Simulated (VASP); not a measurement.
Data:

```
AlRu
1.0
    3.00135     0.00000     0.00000
    0.00000     3.00135     0.00000
    0.00000     0.00000     3.00135
Al Ru
1 1
Direct
  0.50000   0.56664   0.50000
  0.00000   0.00000   0.00000
```

Calculation: PBE GGA, VASP's PBE PAW potentials (set 64) (plane waves; VASP 6.6.1). Numerical set-up: 480 eV cut-off, 12×12×12 Γ-centred mesh, first-order Methfessel-Paxton smearing of 0.10 eV, potentials Al Ru_pv.

Question: Give the force on each atom (eV/Å).

Answer: 
| atom | Fx | Fy | Fz |
|---|---|---|---|
| Al1 | 0.000 | -1.498 | 0.000 |
| Ru2 | 0.000 | 1.498 | 0.000 |

Question: Give the stress tensor in GPa (positive for a compressed cell).

Answer: 
```
4.27  0.00  0.00
0.00  1.39  0.00
0.00  0.00  4.27
```
The pressure is its mean diagonal, 3.31 GPa.

The compound is RuAl in the CsCl type structure. This cell was strained or had an atom moved on purpose. The electron count is odd and the run is not spin-polarised, which forces a metal.
